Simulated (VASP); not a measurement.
# TlBi (rocksalt type) (Fm-3m) in VASP: single point with PBE

Aim: the single point of TlBi (rocksalt type) with PBE.

Everything below comes from runs of VASP 6.6.1. Logs are shortened: lines on timing, memory, paths and dates and some standing lists are left out, and cuts for length are marked.

**1. The cell of the first run**

The structure is cubic, space group Fm-3m (No. 225). Conventional cell: a = 6.446 Å, b = 6.446 Å, c = 6.446 Å, α = 90.00°, β = 90.00°, γ = 90.00°. Within 4.2 Å of Tl (site symmetry m-3m) lie 6 Bi at 3.22 Å. Within 4.2 Å of Bi (site symmetry m-3m) lie 6 Tl at 3.22 Å.

**2. Single point, PBE, non-collinear spin, zero start, spin-orbit coupling**

Input file INCAR:

```
SYSTEM = TlBi
PREC = Accurate
ENCUT = 520
EDIFF = 1E-6
ISMEAR = -1
SIGMA = 0.05
LREAL = .False.
LASPH = .True.
NELM = 150
ALGO = Normal
ISIF = 2
LWAVE = .False.
LCHARG = .False.
MAGMOM = 0 0 0 0 0 0
LORBIT = 11
LSORBIT = .True.
GGA_COMPAT = .False.
LORBMOM = .True.
GGA = PE
NBANDS = 40
```

Input file KPOINTS:

```
Automatic mesh
0
Gamma
  9 9 9
  0 0 0
```

Input file POSCAR:

```
TlBi
1.0
    0.0000000000      3.2230284881      3.2230284881
    3.2230284881      0.0000000000      3.2230284881
    3.2230284881      3.2230284881      0.0000000000
Tl Bi
1 1
Direct
    0.0000000000      0.0000000000      0.0000000000
    0.5000000000      0.5000000000      0.5000000000
```

Potentials or basis: VASP PAW PBE potentials, release 64 (Tl_d, Bi_d).

Run with:

```console
$ cat potpaw_PBE.64/Tl_d/POTCAR potpaw_PBE.64/Bi_d/POTCAR > POTCAR
$ mpirun -np 1 vasp_ncl > vasp.out
```

OUTCAR:

```text
SYSTEM = TlBi
   PREC = Accurate
   ENCUT = 520
   EDIFF = 1E-6
   ISMEAR = -1
   LREAL = .False.
   LASPH = .True.
   NELM = 150
   ISIF = 2
   LORBIT = 11
   LSORBIT = .True.
   GGA = PE

 ion  position               nearest neighbor table
   1  0.000  0.000  0.000-   2 3.22   2 3.22   2 3.22   2 3.22   2 3.22   2 3.22
   2  0.500  0.500  0.500-   1 3.22   1 3.22   1 3.22   1 3.22   1 3.22   1 3.22

  LATTYP: Found a face centered cubic cell.
 ALAT       =     6.4460569762

  Lattice vectors:

 A1 = (   0.0000000000,   3.2230284881,   3.2230284881)
 A2 = (   3.2230284881,   0.0000000000,   3.2230284881)
 A3 = (   3.2230284881,   3.2230284881,   0.0000000000)

Analysis of symmetry for initial positions (statically):
=====================================================================
 Subroutine PRICEL returns:
 Original cell was already a primitive cell.

 Routine SETGRP: Setting up the symmetry group for a
 face centered cubic supercell.

 Subroutine GETGRP returns: Found 48 space group operations
 (whereof 48 operations were pure point group operations)
 out of a pool of 48 trial point group operations.

The static configuration has the point symmetry O_h .

Analysis of symmetry for dynamics (positions and initial velocities):
=====================================================================
 Subroutine PRICEL returns:
 Original cell was already a primitive cell.

 Routine SETGRP: Setting up the symmetry group for a
 face centered cubic supercell.

 Subroutine GETGRP returns: Found 48 space group operations
 (whereof 48 operations were pure point group operations)
 out of a pool of 48 trial point group operations.

The dynamic configuration has the point symmetry O_h .

Analysis of structural, dynamic, and magnetic symmetry:
=====================================================================
 Subroutine PRICEL returns:
 Original cell was already a primitive cell.

 Routine SETGRP: Setting up the symmetry group for a
 face centered cubic supercell.

 Subroutine GETGRP returns: Found 48 space group operations
 (whereof 48 operations were pure point group operations)
 out of a pool of 48 trial point group operations.

The overall configuration has the point symmetry O_h .

 Subroutine INISYM returns: Found 48 space group operations
 (whereof 48 operations are pure point group operations),
 and found     1 'primitive' translations

----------------------------------------------------------------------------------------

                                     Primitive cell

  volume of cell :      66.9611

  direct lattice vectors                    reciprocal lattice vectors
     0.000000000  3.223028488  3.223028488    -0.155133596  0.155133596  0.155133596
     3.223028488  0.000000000  3.223028488     0.155133596 -0.155133596  0.155133596
     3.223028488  3.223028488  0.000000000     0.155133596  0.155133596 -0.155133596

  length of vectors
     4.558050600  4.558050600  4.558050600     0.268699271  0.268699271  0.268699271

  position of ions in fractional coordinates (direct lattice)
     0.000000000  0.000000000  0.000000000
     0.500000000  0.500000000  0.500000000

  ion indices of the primitive-cell ions
   primitive index   ion index
                 1           1
                 2           2

----------------------------------------------------------------------------------------

 KPOINTS: Automatic mesh

Automatic generation of k-mesh.
 Grid dimensions read from file:
 generate k-points for:    9    9    9

 Generating k-lattice:

  Cartesian coordinates                     Fractional coordinates (reciprocal lattice)
    -0.017237066  0.017237066  0.017237066     0.111111111  0.000000000  0.000000000
     0.017237066 -0.017237066  0.017237066     0.000000000  0.111111111  0.000000000
     0.017237066  0.017237066 -0.017237066     0.000000000  0.000000000  0.111111111

  Length of vectors
     0.029855475  0.029855475  0.029855475

  Shift w.r.t. Gamma in fractional coordinates (k-lattice)
     0.000000000  0.000000000  0.000000000

 Subroutine IBZKPT returns following result:
 ===========================================

 Found     35 irreducible k-points:

 Following reciprocal coordinates:
            Coordinates               Weight
  0.000000  0.000000  0.000000      1.000000
  0.111111  0.000000  0.000000      8.000000
  0.222222  0.000000  0.000000      8.000000
  0.333333  0.000000  0.000000      8.000000
  0.444444  0.000000  0.000000      8.000000
  0.111111  0.111111  0.000000      6.000000
[... 16 lines left out ...]
 -0.333333  0.333333  0.000000     12.000000
  0.444444  0.444444  0.000000      6.000000
[... 25 lines left out ...]
   ISIF   =      2    stress and relaxation
   ISYM   =      2    0-nonsym 1-usesym 2-fastsym
   POTIM  = 0.5000    time-step for ionic-motion
   TEBEG  =    0.0;   TEEND  =   0.0 temperature during run
   PSTRESS=    0.0 pullay stress
   NELECT =      28.0000    total number of electrons
   NUPDOWN=      -1.0000    fix difference up-down
   EMIN   =  10.00;   EMAX   =-10.00  energy-range for DOS
   EFERMI =   0.00;   METHOD = LEGACY
   ISMEAR =    -1;   SIGMA  =   0.05  broadening in eV -4-tet -1-fermi 0-gaus
   EFERMI_NEDOS =   21; number of points for ismear=-14 and -15
   IALGO  =     38    algorithm
   IMIX   =      4    mixing-type and parameters
     AMIX     =   0.40;   BMIX     =  1.00
     AMIX_MAG =   1.60;   BMIX_MAG =  1.00
  volume/ion in A,a.u.               =      33.48       225.94
  Fermi-wavevector in a.u.,A,eV,Ry     =   1.224203  2.313408 20.390677  1.498672
  Thomas-Fermi vector in A             =   2.359286
   LORBIT       =     11    0 simple, 1 ext, 2 COOP (PROOUT), +10 PAW based schemes
   GGA     = PE    functional components
   LHFCALC =     F    Hartree Fock is set to
   AEXX    =    0.0000 exact exchange contribution
   IVDW    =     0    specifies the selected vdW correction
   LEPSILON=     F    determine dielectric tensor
   LRPA    =     F    only Hartree local field effects (RPA)
  energy-cutoff  :      520.00
  volume of cell :       66.96
 maximum number of plane-waves:      3646
 NGX is ok and might be reduce to    36
   NGX = 17   NGY = 17   NGZ = 17

 number of electron      28.0000000 magnetization       0.0000000      0.0000000      0.0000000

 number of electron      28.0000006 magnetization       0.0000000     -0.0000000     -0.0000000

 number of electron      28.0000006 magnetization      -0.0000000      0.0000000      0.0000000

 Free energy of the ion-electron system (eV)
  ---------------------------------------------------
  ext. energy  EPLUGINS =         0.00000000
  ---------------------------------------------------
  free energy    TOTEN  =        -7.04526263 eV

  energy without entropy =       -7.03328341  energy(sigma->0) =       -7.03927302

 E-fermi :   5.8431     XC(G=0):  -9.5480

 val. band max:        5.8363797871   @ k =   0.3333   0.2222   0.1111
 cond. band min:       5.8640047134   @ k =  -0.4444   0.1111   0.0000
 fundamental gap:      0.0276249263
 Fermi energy:         5.8430855471

 k-point     1 :       0.0000    0.0000    0.0000
  band No.  band energies     occupation
      1     -18.3863      1.00000
      2     -18.3863      1.00000
      3     -18.3863      1.00000
      4     -18.3863      1.00000
      5     -15.4277      1.00000
      6     -15.4277      1.00000
[... 1021 lines left out ...]
     39      16.8797      0.00000
     40      16.9250      0.00000

 [... further k-points ...]

------------------------ aborting loop because EDIFF is reached ----------------------------------------

  FORCE on cell =-STRESS in cart. coord.  units (eV):
  Direction    XX          YY          ZZ          XY          YZ          ZX
  --------------------------------------------------------------------------------------
  -------------------------------------------------------------------------------------
  Total        0.4490915      0.4490915      0.4490915     -0.0000000      0.0000000     -0.0000000
  in kB       10.7454100     10.7454100     10.7454100     -0.0000000      0.0000000     -0.0000000
  external PRESSURE =      10.7454100 kB  Pullay stress =       0.0000000 kB

 VOLUME and BASIS-vectors are now :
 -----------------------------------------------------------------------------
  energy-cutoff  :      520.00
  volume of cell :       66.96
      direct lattice vectors                 reciprocal lattice vectors
     0.000000000  3.223028488  3.223028488    -0.155133596  0.155133596  0.155133596
     3.223028488  0.000000000  3.223028488     0.155133596 -0.155133596  0.155133596
     3.223028488  3.223028488  0.000000000     0.155133596  0.155133596 -0.155133596

 POSITION                                       TOTAL-FORCE (eV/Angst)
 -----------------------------------------------------------------------------------
      0.00000      0.00000      0.00000        -0.000000      0.000000      0.000000
      3.22303      3.22303      3.22303         0.000000     -0.000000     -0.000000
 -----------------------------------------------------------------------------------
    total drift:                                0.000000      0.000000      0.000000

  FREE ENERGIE OF THE ION-ELECTRON SYSTEM (eV)
  ---------------------------------------------------
  free  energy   TOTEN  =        -7.0452626333 eV

  energy  without entropy=       -7.0332834142  energy(sigma->0) =       -7.03927302

 orbital moment (x)

 # of ion     p       d       tot
 ----------------------------------------
  1        -0.000   0.000   0.000
  2         0.000  -0.000  -0.000
 ----------------------------------------
           -0.000   0.000   0.000

 orbital moment (y)

 # of ion     p       d       tot
 ----------------------------------------
  1         0.000   0.000   0.000
  2         0.000  -0.000  -0.000
 ----------------------------------------
            0.000   0.000   0.000

 orbital moment (z)

 # of ion     p       d       tot
 ----------------------------------------
  1        -0.000   0.000  -0.000
  2         0.000   0.000   0.000
 ----------------------------------------
           -0.000   0.000  -0.000

 Spin-Orbit-Coupling matrix elements

 Ion:    1  E_soc:     -0.6639838
 l=   1
     0.0000000    -0.0624673    -0.0624673
    -0.0624673     0.0000000    -0.0624673
    -0.0624673    -0.0624673     0.0000000
 l=   2
     0.0000000    -0.0102743     0.0000000    -0.0102743    -0.0379224
    -0.0102743     0.0000000    -0.0284418    -0.0102743    -0.0094806
     0.0000000    -0.0284418     0.0000000    -0.0284418     0.0000000
    -0.0102743    -0.0102743    -0.0284418     0.0000000    -0.0094806
    -0.0379224    -0.0094806     0.0000000    -0.0094806     0.0000000
 l=   3
     0.0000000     0.0000000     0.0000000     0.0000000     0.0000000     0.0000000     0.0000000
     0.0000000     0.0000000     0.0000000     0.0000000     0.0000000     0.0000000     0.0000000
     0.0000000     0.0000000     0.0000000     0.0000000     0.0000000     0.0000000     0.0000000
     0.0000000     0.0000000     0.0000000     0.0000000     0.0000000     0.0000000     0.0000000
     0.0000000     0.0000000     0.0000000     0.0000000     0.0000000     0.0000000     0.0000000
     0.0000000     0.0000000     0.0000000     0.0000000     0.0000000     0.0000000     0.0000000
     0.0000000     0.0000000     0.0000000     0.0000000     0.0000000     0.0000000     0.0000000

 Ion:    2  E_soc:     -1.9864010
 l=   1
     0.0000000    -0.2654420    -0.2654420
    -0.2654420     0.0000000    -0.2654420
    -0.2654420    -0.2654420     0.0000000
 l=   2
     0.0000000    -0.0133009     0.0000000    -0.0133009    -0.0523239
    -0.0133009     0.0000000    -0.0392430    -0.0133009    -0.0130810
     0.0000000    -0.0392430     0.0000000    -0.0392430     0.0000000
    -0.0133009    -0.0133009    -0.0392430     0.0000000    -0.0130810
    -0.0523239    -0.0130810     0.0000000    -0.0130810     0.0000000
 l=   3
     0.0000000     0.0000000     0.0000000     0.0000000     0.0000000     0.0000000     0.0000000
     0.0000000     0.0000000     0.0000000     0.0000000     0.0000000     0.0000000     0.0000000
     0.0000000     0.0000000     0.0000000     0.0000000     0.0000000     0.0000000     0.0000000
     0.0000000     0.0000000     0.0000000     0.0000000     0.0000000     0.0000000     0.0000000
     0.0000000     0.0000000     0.0000000     0.0000000     0.0000000     0.0000000     0.0000000
     0.0000000     0.0000000     0.0000000     0.0000000     0.0000000     0.0000000     0.0000000
     0.0000000     0.0000000     0.0000000     0.0000000     0.0000000     0.0000000     0.0000000

 total charge

# of ion       s       p       d       tot
------------------------------------------
    1        1.136   0.457   9.640  11.233
    2        1.519   1.346   9.907  12.772
--------------------------------------------------
tot          2.655   1.802  19.547  24.004

 magnetization (x)

# of ion       s       p       d       tot
------------------------------------------
    1        0.000  -0.000   0.000   0.000
    2       -0.000   0.000   0.000  -0.000
--------------------------------------------------
tot         -0.000   0.000   0.000  -0.000

 magnetization (y)

# of ion       s       p       d       tot
------------------------------------------
    1       -0.000  -0.000   0.000  -0.000
    2       -0.000  -0.000   0.000  -0.000
--------------------------------------------------
tot         -0.000  -0.000   0.000  -0.000

 magnetization (z)

# of ion       s       p       d       tot
------------------------------------------
    1        0.000  -0.000   0.000   0.000
    2       -0.000  -0.000  -0.000  -0.000
--------------------------------------------------
tot         -0.000  -0.000   0.000  -0.000
```

Wall time 2.2 min (1 thread of AMD EPYC 7R13 (Zen 3), shared host); peak memory 0.42 GiB.

Results:

* Free energy: -7.0453 eV
* Pressure: 1.1 GPa
* Net moment: 0.00 μB per cell
* Valence electrons inside the program's atomic spheres: Tl 11.23; Bi 12.77

Moments on the atoms (μB; x, y, z):
```
Tl  0.00 0.00 0.00
Bi  0.00 0.00 0.00
```
